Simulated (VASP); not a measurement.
Runs of VASP 6.6.1 on Ca3SbAs. It takes space group Pm-3m (No. 221, cubic). Conventional cell: a = 6.400 Å, b = 6.400 Å, c = 6.400 Å, α = 90.00°, β = 90.00°, γ = 90.00°. Sb (site symmetry m-3m) has 6 Ca at 3.20 Å as nearest neighbours. Around Ca (site symmetry 4/mmm) lie 2 Sb at 3.20 Å. The cell comes from a database or a generator and needn't be the stable form of this composition.

```tsv
cell	gap on the mesh (eV)	pressure (GPa)
Pm-3m, 52.43 Å³/atom	none	-5.4
Pm-3m, 40.05 Å³/atom	none	(a)
Pm-3m, 36.41 Å³/atom	none	0.2
Pm-3m, 50.06 Å³/atom	none	-5.2
```

Alike in all rows: task single point; level PBEsol; potentials or basis VASP PAW PBE potentials, release 64 (As, Sb, Ca_sv); no spin polarisation; k mesh 4 × 4 × 4; cutoff (eV) 520; smearing gaussian 0.05 eV.

Estimate the missing entries.

(a) -2.3.

Caveats: the PAW data sets were made with another functional, which shifts forces and pressure a little.

A k mesh can miss the band edges, and the runs leave out spin-orbit coupling on As, Sb.

A gap of «none» marks a metal or a gap under the smearing width.

Timing: 4 timed runs behind this (PBEsol single point; inputs of 5 atoms) took 50 to 92 s of wall time each, on one MPI rank of AMD EPYC 7R43 (Zen 3). Launch command: `mpirun -np 1 vasp_std > vasp.out`. The hosts were shared with other jobs, which can slow a run.
